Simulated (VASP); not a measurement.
Here is the system:

```
CELL_PARAMETERS angstrom
      0.00000     2.73000     2.73000
      2.73000     0.00000     2.73000
      2.73000     2.73000     0.00000
ATOMIC_POSITIONS crystal
  Ca 0.00000 0.00000 0.00000
  F  0.25000 0.25000 0.25000
  F  0.75000 0.75000 0.75000
```

Calculation: G0W0 on PBE orbitals, VASP's PBE PAW potentials (set 64) (plane waves; VASP 6.6.1). Numerical set-up: PREC = Normal, 500 eV cut-off, 4×4×4 Γ-centred mesh, Gaussian smearing of 0.010 eV, 64 frequency points, 180 eV cut-off for the response function, quasiparticle energies for 22 bands, spectral method, potentials Ca_sv_GW F_GW_new.

The mesh is coarse and the basis finite, so the quasiparticle values are not converged.

The job: CaF$_{2}$ (fluorite), 3 atoms, G0W0@PBE, GW step (192 bands), 500 eV, 4×4×4 Γ-centred mesh. Roughly how much core time does it take on a busy server core?

About 20 core-minutes (one run on a shared machine, a rough figure). It had 8 irreducible k-points, 192 bands, up to 1056 plane waves and 0 electronic steps.

The compound is CaF2 in the fluorite structure. The cell was not relaxed at this level. The k-mesh is coarse (spacing up to 0.50 per Å, 2π included), so the numbers may not be converged in it.
